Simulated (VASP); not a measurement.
Calculation: RPBE GGA, VASP's PBE PAW potentials (set 64) (plane waves; VASP 6.6.1).

The input files of a VASP run:

**POSCAR**
```
Ni3Si
1
    3.5335826190     0.0000000000     0.0000000000
    0.0000000000     3.5335826190     0.0000000000
    0.0000000000     0.0000000000     3.5335826190
Si Ni
1 3
Direct
  0.0000000000   0.0000000000   0.0000000000
  0.0000000000   0.5000000000   0.5000000000
  0.5000000000   0.0000000000   0.5000000000
  0.5000000000   0.5000000000   0.0000000000
```

**INCAR**
```
SYSTEM = Ni3Si
PREC = Accurate
ENCUT = 520
EDIFF = 1E-7
NELM = 100
ALGO = Normal
LREAL = .FALSE.
LASPH = .TRUE.
ISMEAR = 0
SIGMA = 0.05
GGA = RP
LMAXMIX = 4
LWAVE = .FALSE.
LCHARG = .FALSE.
LORBIT = 11
ICHARG = 11
```

**KPOINTS**
```
k-points along high-symmetry lines
15
Line-mode
Reciprocal
  0.000000   0.000000   0.000000 ! GAMMA
  0.000000   0.500000   0.000000 ! X

  0.000000   0.500000   0.000000 ! X
  0.500000   0.500000   0.000000 ! M

  0.500000   0.500000   0.000000 ! M
  0.000000   0.000000   0.000000 ! GAMMA

  0.000000   0.000000   0.000000 ! GAMMA
  0.500000   0.500000   0.500000 ! R

  0.500000   0.500000   0.500000 ! R
  0.000000   0.500000   0.000000 ! X

  0.500000   0.500000   0.500000 ! R
  0.500000   0.500000   0.000000 ! M
```

POTCAR, in this order: Si Ni (PBE.64 set). Program: vasp_std. Read from the step before: CHGCAR.

The run wrote:

File OSZICAR:
```
       N       E                     dE             d eps       ncg     rms          rms(c)
DAV:   1     0.193624521538E+03    0.19362E+03   -0.16251E+04  3788   0.219E+03
DAV:   2    -0.114703961252E+02   -0.20509E+03   -0.19858E+03  3785   0.368E+02
DAV:   3    -0.205558481794E+02   -0.90855E+01   -0.86700E+01  4115   0.102E+02
DAV:   4    -0.207466562860E+02   -0.19081E+00   -0.18970E+00  4342   0.128E+01
DAV:   5    -0.207533269691E+02   -0.66707E-02   -0.66698E-02  4742   0.222E+00
DAV:   6    -0.207536347382E+02   -0.30777E-03   -0.30776E-03  5023   0.417E-01
DAV:   7    -0.207536440616E+02   -0.93233E-05   -0.93241E-05  5101   0.579E-02
DAV:   8    -0.207536441329E+02   -0.71363E-07   -0.71113E-07  3439   0.473E-03
   1 F= -.20753644E+02 E0= -.20750623E+02  d E =-.604325E-02
```

**OUTCAR**
```
 val. band max:       10.4037807985   @ k =   0.1071   0.1071   0.0000

 cond. band min:      10.4192105333   @ k =   0.0714   0.5000   0.0000



 k-point     1 :       0.0000    0.0000    0.0000
  band No.  band energies     occupation
      1      -1.3112      2.00000
      2       5.7200      2.00000
      3       6.5209      2.00000
      4       6.5209      2.00000
      5       7.0337      2.00000
      6       7.0337      2.00000
      7       7.0337      2.00000
      8       8.9440      2.00000
      9       8.9440      2.00000
     10       8.9440      2.00000
     11       9.5706      2.00000
     12       9.5706      2.00000
     13       9.5706      2.00000
     14       9.8344      2.00000
     15       9.8344      2.00000
     16      10.1414      2.00000
     17      10.4677      0.08699
     18      10.4677      0.08699
     19      10.4677      0.08699
     20      15.0956      0.00000
     21      16.6295      0.00000

 k-point     2 :       0.0000    0.0357    0.0000
  band No.  band energies     occupation
      1      -1.2965      2.00000
      2       5.7239      2.00000
      3       6.4989      2.00000
      4       6.5313      2.00000
      5       7.0322      2.00000
      6       7.0322      2.00000
      7       7.0379      2.00000
      8       8.9048      2.00000
      9       8.9048      2.00000
     10       8.9394      2.00000
     11       9.5102      2.00000
     12       9.5970      2.00000
     13       9.5970      2.00000
     14       9.8347      2.00000
     15       9.8450      2.00000
     16      10.1355      2.00000
     17      10.4677      0.08692
     18      10.4940      0.01408
     19      10.4940      0.01408
     20      15.1396      0.00000
     21      16.6284      0.00000

 k-point     3 :       0.0000    0.0714    0.0000
  band No.  band energies     occupation
      1      -1.2526      2.00000
      2       5.7327      2.00000
      3       6.4335      2.00000
      4       6.5622      2.00000
...
```

The density is held fixed in this step, so its total energy and stress have no physical meaning.

The compound is Ni3Si in the L1_2 structure. It was relaxed first. It is a metal: the "val. band max" and "cond. band min" above are only the levels on either side of the Fermi level among the k-points of the path, not the edges of a gap. The Fermi level and occupations also come from these k-points alone, not from a regular mesh. The run is not spin-polarised, so no magnetic state was tried.
